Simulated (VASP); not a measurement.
These are PBEsol GGA, VASP's PBE PAW potentials (set 64) (plane waves; VASP) values and carry that method's errors.

The input files of a VASP run:

### INCAR
```
ALGO = Normal
EDIFF = 1E-6
EDIFFG = -0.02
ENCUT = 620
GGA = PS
IBRION = 2
ISIF = 3
ISMEAR = 0
LASPH = T
LCHARG = F
LMAXMIX = 4
LREAL = F
LWAVE = F
NELM = 100
NSW = 40
PREC = Accurate
PSTRESS = 50
SIGMA = 0.05
SYSTEM = KZnF3
```

### POSCAR
```
KZnF3
1
    3.9828850529     0.0000000000     0.0000000000
    0.0000000000     3.9828850529     0.0000000000
   -0.0000000000    -0.0000000000     3.9828850529
K Zn F
1 1 3
Direct
  0.0000000000   0.0000000000   0.0000000000
  0.5000000000   0.5000000000   0.5000000000
  0.5000000000   0.0000000000   0.5000000000
  0.0000000000   0.5000000000   0.5000000000
  0.5000000000   0.5000000000   0.0000000000
```

### KPOINTS
```
Automatic mesh
0
Gamma
6 6 6
0 0 0
```

POTCAR, in this order: K_sv Zn F (PBE.64 set). Program: vasp_std.

### Question
Predict the energy per atom (σ→0, without the pressure–volume term), band gap (on the k-mesh).

### Answer

```
Property                          Result
------------------------  --------------
energy per atom (σ→0)     -4.257 eV/atom
band gap (on the k-mesh)         3.76 eV
```

**OSZICAR**
```
...
DAV:  18    -0.212871893383E+02    0.44268E-02   -0.61073E-03  1294   0.120E+00    0.400E-01
DAV:  19    -0.212850432947E+02    0.21460E-02   -0.11333E-02  1312   0.164E+00    0.301E-02
DAV:  20    -0.212851335407E+02   -0.90246E-04   -0.80467E-04  1233   0.221E-01    0.496E-02
DAV:  21    -0.212851314030E+02    0.21377E-05   -0.38007E-05  1335   0.466E-02    0.377E-02
DAV:  22    -0.212851164589E+02    0.14944E-04   -0.51063E-05  1302   0.147E-01    0.803E-03
DAV:  23    -0.212851163060E+02    0.15291E-06   -0.10095E-05  1289   0.394E-02    0.254E-03
DAV:  24    -0.212851162641E+02    0.41872E-07   -0.67156E-07   535   0.738E-03
   1 F= -.19313362E+02 E0= -.19313362E+02  d E =-.193134E+02
```

The compound is KZnF3 in the cubic perovskite structure. It was relaxed first under an external pressure of 5 GPa. With PSTRESS set, F and E0 in the last line of OSZICAR are enthalpies: they include the pressure–volume term, which the energy per atom in the table leaves out.
